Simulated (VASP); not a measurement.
# BaSO4 (I4_1/a) in VASP: single point with PBEsol

Aim: the single point of BaSO4 with PBEsol.

All numbers are computed with VASP 6.6.1; they aren't measurements. Logs are shortened: lines on timing, memory, paths and dates and some standing lists are left out, and cuts for length are marked.

## 1. The cell of the first run

It takes space group I4_1/a (No. 88, tetragonal). The conventional cell has a = 5.113 Å, b = 5.113 Å, c = 13.016 Å, α = 90.00°, β = 90.00°, γ = 90.00°. Within 3.7 Å of Ba (site symmetry -4) lie 12 O at 2.77 to 3.12 Å and 4 S at 3.62 Å. Within 2.0 Å of S (site symmetry -4) lie 4 O at 1.49 Å. O (site symmetry 1) has 1 S at 1.49 Å within 2.0 Å.

## 2. Single point, PBEsol

File INCAR:

```
PREC = Accurate
ENCUT = 1340
EDIFF = 1E-6
ISMEAR = 0
SIGMA = 0.1
LREAL = False
LASPH = True
NELM = 120
ALGO = Normal
ISIF = 2
LWAVE = False
LCHARG = False
GGA = PS
NBANDS = 52
GGA_COMPAT = False
```

File KPOINTS:

```
Automatic mesh
0
Gamma
  4 4 4
```

File POSCAR:

```
BaSO4
1.0
   -2.5566373189      2.5566373189      6.5078547474
    2.5566373189     -2.5566373189      6.5078547474
    2.5566373189      2.5566373189     -6.5078547474
Ba S O
2 2 8
Direct
    0.2500000000      0.7500000000      0.5000000000
    0.5000000000      0.5000000000      0.0000000000
    0.7500000000      0.2500000000      0.5000000000
    0.0000000000      0.0000000000      0.0000000000
    0.5745291318      0.3419855854      0.2884100203
    0.0919855854      0.3035755651      0.2674564536
    0.0535755651      0.2861191115      0.7115899797
    1.0361191115      0.8245291318      0.7325435464
    0.1754708682      0.9080144146      0.2115899797
    0.6580144146      0.9464244349      0.2325435464
    0.6964244349     -0.0361191115      0.7884100203
    0.7138808885      0.4254708682      0.7674564536
```

Potentials or basis: VASP PAW PBE potentials, release 64 (Ba_sv, S, O_h).

Launch:

```bash
$ cat potpaw_PBE.64/Ba_sv/POTCAR potpaw_PBE.64/S/POTCAR potpaw_PBE.64/O_h/POTCAR > POTCAR
$ mpirun -np 1 vasp_std > vasp.out
```

OUTCAR:

```text
PREC = Accurate
   ENCUT = 1340
   EDIFF = 1E-6
   ISMEAR = 0
   LREAL = False
   LASPH = True
   NELM = 120
   ISIF = 2
   GGA = PS

 ion  position               nearest neighbor table
   1  0.250  0.750  0.500-   9 2.77   6 2.77   8 2.77  11 2.77   5 2.88   7 2.88  12 2.88  10 2.88
                            12 3.12   7 3.12   5 3.12  10 3.12   3 3.62   3 3.62   3 3.62   3 3.62
   2  0.500  0.500  0.000-   5 2.77  10 2.77   7 2.77  12 2.77   9 2.88   8 2.88  11 2.88   6 2.88
                             8 3.12  11 3.12   9 3.12   6 3.12   4 3.62   4 3.62   4 3.62   4 3.62
   3  0.750  0.250  0.500-  12 1.49   7 1.49  10 1.49   5 1.49   1 3.62   1 3.62   1 3.62   1 3.62

   4  0.000  0.000  0.000-   8 1.49  11 1.49   6 1.49   9 1.49   2 3.62   2 3.62   2 3.62   2 3.62

   5  0.575  0.342  0.288-   3 1.49   2 2.77   1 2.88   1 3.12
   6  0.092  0.304  0.267-   4 1.49   1 2.77   2 2.88   2 3.12
   7  0.054  0.286  0.712-   3 1.49   2 2.77   1 2.88   1 3.12
   8  0.036  0.825  0.733-   4 1.49   1 2.77   2 2.88   2 3.12
   9  0.175  0.908  0.212-   4 1.49   1 2.77   2 2.88   2 3.12
  10  0.658  0.946  0.233-   3 1.49   2 2.77   1 2.88   1 3.12
  11  0.696  0.964  0.788-   4 1.49   1 2.77   2 2.88   2 3.12
  12  0.714  0.425  0.767-   3 1.49   2 2.77   1 2.88   1 3.12

  LATTYP: Found a body centered tetragonal cell.
 ALAT       =     5.1132746378
 C/A-ratio  =     2.5454743617

  Lattice vectors:

 A1 = (  -2.5566373189,   2.5566373189,   6.5078547474)
 A2 = (   2.5566373189,  -2.5566373189,   6.5078547474)
 A3 = (   2.5566373189,   2.5566373189,  -6.5078547474)

Analysis of symmetry for initial positions (statically):
=====================================================================
 Subroutine PRICEL returns:
 Original cell was already a primitive cell.

 Routine SETGRP: Setting up the symmetry group for a
 body centered tetragonal supercell.

 Subroutine GETGRP returns: Found  8 space group operations
 (whereof  4 operations were pure point group operations)
 out of a pool of 16 trial point group operations.

The static configuration has the point symmetry S_4 .
 The point group associated with its full space group is C_4h.

Analysis of symmetry for dynamics (positions and initial velocities):
=====================================================================
 Subroutine PRICEL returns:
 Original cell was already a primitive cell.

 Routine SETGRP: Setting up the symmetry group for a
 body centered tetragonal supercell.

 Subroutine GETGRP returns: Found  8 space group operations
 (whereof  4 operations were pure point group operations)
 out of a pool of 16 trial point group operations.

The dynamic configuration has the point symmetry S_4 .
 The point group associated with its full space group is C_4h.

 Subroutine INISYM returns: Found  8 space group operations
 (whereof  4 operations are pure point group operations),
 and found     1 'primitive' translations

----------------------------------------------------------------------------------------

                                     Primitive cell

  volume of cell :     170.1516

  direct lattice vectors                    reciprocal lattice vectors
    -2.556637319  2.556637319  6.507854747     0.000000000  0.195569390  0.076830234
     2.556637319 -2.556637319  6.507854747     0.195569390  0.000000000  0.076830234
     2.556637319  2.556637319 -6.507854747     0.195569390  0.195569390  0.000000000

  length of vectors
     7.444794300  7.444794300  7.444794300     0.210119659  0.210119659  0.276576883

  position of ions in fractional coordinates (direct lattice)
     0.250000000  0.750000000  0.500000000
     0.500000000  0.500000000  0.000000000
     0.750000000  0.250000000  0.500000000
     0.000000000  0.000000000  0.000000000
     0.574529132  0.341985585  0.288410020
     0.091985585  0.303575565  0.267456454
     0.053575565  0.286119111  0.711589980
     0.036119111  0.824529132  0.732543546
     0.175470868  0.908014415  0.211589980
     0.658014415  0.946424435  0.232543546
     0.696424435  0.963880889  0.788410020
     0.713880889  0.425470868  0.767456454

  ion indices of the primitive-cell ions
[... 25 lines left out ...]
     0.000000000  0.048892347  0.019207558     0.250000000  0.000000000  0.000000000
     0.048892347  0.000000000  0.019207558     0.000000000  0.250000000  0.000000000
     0.048892347  0.048892347  0.000000000     0.000000000  0.000000000  0.250000000

  Length of vectors
     0.052529915  0.052529915  0.069144221

  Shift w.r.t. Gamma in fractional coordinates (k-lattice)
     0.000000000  0.000000000  0.000000000

 Subroutine IBZKPT returns following result:
 ===========================================

 Found     14 irreducible k-points:

 Following reciprocal coordinates:
            Coordinates               Weight
  0.000000  0.000000  0.000000      1.000000
  0.250000 -0.000000  0.000000      8.000000
  0.500000 -0.000000  0.000000      4.000000
  0.250000  0.250000  0.000000      8.000000
  0.500000  0.250000  0.000000      8.000000
  0.500000 -0.250000 -0.250000      8.000000
 -0.250000  0.250000  0.000000      4.000000
  0.500000  0.500000  0.000000      2.000000
  0.250000  0.250000  0.250000      2.000000
 -0.250000  0.250000  0.250000      4.000000
  0.500000  0.500000  0.250000      4.000000
 -0.250000  0.500000  0.250000      8.000000
 -0.250000 -0.250000  0.250000      2.000000
  0.500000  0.500000  0.500000      1.000000
   k-points           NKPTS =     14   k-points in BZ     NKDIM =     14   number of bands    NBANDS=     52
   number of dos      NEDOS =    301   number of ions     NIONS =     12
   total plane-waves  NPLWV = 729000
   dimension x,y,z NGX =    90 NGY =   90 NGZ =   90
   dimension x,y,z NGXF=   180 NGYF=  180 NGZF=  180
   ions per type =               2   2   8
   NGX,Y,Z   is equivalent  to a cutoff of  20.10, 20.10, 20.10 a.u.
   NGXF,Y,Z  is equivalent  to a cutoff of  40.19, 40.19, 40.19 a.u.
 SYSTEM =  unknown system
   PREC   = accura    normal or accurate (medium, high low for compatibility)
   ISTART =      0    job   : 0-new  1-cont  2-samecut
   ICHARG =      2    charge: 1-file 2-atom 10-const
   ISPIN  =      1    spin polarized calculation?
   LNONCOLLINEAR =      F non collinear calculations
   LSORBIT =      F    spin-orbit coupling
   LASPH  =      T    aspherical Exc in radial PAW
   ENCUT  = 1340.0 eV  98.49 Ry    9.92 a.u.  22.22 22.22 22.22*2*pi/ulx,y,z
   NELM   =    120;   NELMIN=  2; NELMDL= -5     # of ELM steps
   EDIFF  = 0.1E-05   stopping-criterion for ELM
   LREAL  =      F    real-space projection
   EDIFFG = 0.1E-04   stopping-criterion for IOM
   NSW    =      0    number of steps for IOM
   IBRION =     -1    ionic relax: 0-MD 1-quasi-New 2-CG
   NFREE  =      0    steps in history (QN), initial steepest desc. (CG)
   ISIF   =      2    stress and relaxation
   ISYM   =      2    0-nonsym 1-usesym 2-fastsym
   POTIM  = 0.5000    time-step for ionic-motion
   TEBEG  =    0.0;   TEEND  =   0.0 temperature during run
   PSTRESS=    0.0 pullay stress
   NELECT =      80.0000    total number of electrons
   NUPDOWN=      -1.0000    fix difference up-down
   EMIN   =  10.00;   EMAX   =-10.00  energy-range for DOS
   EFERMI =   0.00;   METHOD = LEGACY
   ISMEAR =     0;   SIGMA  =   0.10  broadening in eV -4-tet -1-fermi 0-gaus
   EFERMI_NEDOS =   21; number of points for ismear=-14 and -15
   IALGO  =     38    algorithm
   IMIX   =      4    mixing-type and parameters
     AMIX     =   0.40;   BMIX     =  1.00
     AMIX_MAG =   1.60;   BMIX_MAG =  1.00
  volume/ion in A,a.u.               =      14.18        95.69
  Fermi-wavevector in a.u.,A,eV,Ry     =   1.272993  2.405609 22.048405  1.620512
  Thomas-Fermi vector in A             =   2.405841
   LORBIT       =      0    0 simple, 1 ext, 2 COOP (PROOUT), +10 PAW based schemes
   GGA     = PS    functional components
   LHFCALC =     F    Hartree Fock is set to
   AEXX    =    0.0000 exact exchange contribution
   IVDW    =     0    specifies the selected vdW correction
   LEPSILON=     F    determine dielectric tensor
   LRPA    =     F    only Hartree local field effects (RPA)
 non-spin polarized calculation
 Gauss-broadening in eV      SIGMA  =   0.10
  energy-cutoff  :     1340.00
  volume of cell :      170.15
 maximum number of plane-waves:     18998
 NGX is ok and might be reduce to    90
   NGX = 45   NGY = 45   NGZ = 45

 number of electron      79.9999998 magnetization

 Free energy of the ion-electron system (eV)
  ---------------------------------------------------
  ext. energy  EPLUGINS =         0.00000000
  ---------------------------------------------------
  free energy    TOTEN  =       -82.56522844 eV

  energy without entropy =      -82.56522844  energy(sigma->0) =      -82.56522844

 E-fermi :   2.4374     XC(G=0): -10.0805

 val. band max:        1.9572226976   @ k =   0.0000   0.0000   0.0000
 cond. band min:       7.9040700777   @ k =   0.0000   0.0000   0.0000
 fundamental gap:      5.9468473800
 Fermi energy:         2.4373553366

 k-point     1 :       0.0000    0.0000    0.0000
  band No.  band energies     occupation
      1     -23.0384      2.00000
      2     -22.8906      2.00000
      3     -20.8352      2.00000
      4     -20.7953      2.00000
      5     -16.6583      2.00000
      6     -16.6583      2.00000
[... 759 lines left out ...]
     51      10.7182      0.00000
     52      10.7352      0.00000

------------------------ aborting loop because EDIFF is reached ----------------------------------------

  FORCE on cell =-STRESS in cart. coord.  units (eV):
  Direction    XX          YY          ZZ          XY          YZ          ZX
  --------------------------------------------------------------------------------------
  -------------------------------------------------------------------------------------
  Total       -0.8829367     -0.8829367     -0.2656396      0.0000001      0.0000000      0.0000000
  in kB       -8.3138862     -8.3138862     -2.5013088      0.0000010      0.0000000      0.0000000
  external PRESSURE =      -6.3763604 kB  Pullay stress =       0.0000000 kB

 VOLUME and BASIS-vectors are now :
 -----------------------------------------------------------------------------
  energy-cutoff  :     1340.00
  volume of cell :      170.15
      direct lattice vectors                 reciprocal lattice vectors
    -2.556637319  2.556637319  6.507854747     0.000000000  0.195569390  0.076830234
     2.556637319 -2.556637319  6.507854747     0.195569390  0.000000000  0.076830234
     2.556637319  2.556637319 -6.507854747     0.195569390  0.195569390  0.000000000

 POSITION                                       TOTAL-FORCE (eV/Angst)
 -----------------------------------------------------------------------------------
      2.55664      0.00000      3.25393         0.000000      0.000000     -0.000000
      0.00000      0.00000      6.50785        -0.000000      0.000000     -0.000000
      0.00000      2.55664      3.25393        -0.000000      0.000000     -0.000000
      0.00000      0.00000      0.00000         0.000000      0.000000     -0.000000
      0.14283      1.33189      4.08761        -0.046704      0.282324     -0.180312
      1.22475      0.14283      0.83369        -0.282324     -0.046704     -0.180312
      2.41381      1.22475     -2.42024         0.046704     -0.282324     -0.180312
      3.88853     -0.14283      0.83369         0.282324      0.046704     -0.180312
      2.41381     -1.33189      5.67417         0.046704     -0.282324      0.180312
      1.33189     -0.14283      8.92810         0.282324      0.046704      0.180312
      2.69947      1.33189      5.67417        -0.046704      0.282324      0.180312
      1.22475      2.69947      2.42024        -0.282324     -0.046704      0.180312
 -----------------------------------------------------------------------------------
    total drift:                               -0.000000      0.000000     -0.000000

  FREE ENERGIE OF THE ION-ELECTRON SYSTEM (eV)
  ---------------------------------------------------
  free  energy   TOTEN  =       -82.5652284439 eV

  energy  without entropy=      -82.5652284439  energy(sigma->0) =      -82.56522844
```

Wall time 33 min (1 thread of Intel Xeon Platinum 8375C at 2.90GHz (Ice Lake), shared host); peak memory 1.5 GiB.

What came out:

| Quantity | Value |
| --- | --- |
| Free energy | -82.5652 eV |
| Pressure | -0.6 GPa |
| Largest force | 0.338 eV/Å |
| Band gap on the k mesh | 5.95 eV |

Forces on the atoms (eV/Å):
```
Ba   0.000  0.000  0.000
Ba   0.000  0.000  0.000
S    0.000  0.000  0.000
S    0.000  0.000  0.000
O   -0.047  0.282 -0.180
O   -0.282 -0.047 -0.180
O    0.047 -0.282 -0.180
O    0.282  0.047 -0.180
O    0.047 -0.282  0.180
O    0.282  0.047  0.180
O   -0.047  0.282  0.180
O   -0.282 -0.047  0.180
```

Stress tensor (GPa, compression positive):
```
-0.83  0.00  0.00
 0.00 -0.83  0.00
 0.00  0.00 -0.25
```

Caveat: the PAW data sets were made with another functional, which shifts forces and pressure a little; spin-orbit coupling is left out, which moves the levels of the heavy elements.
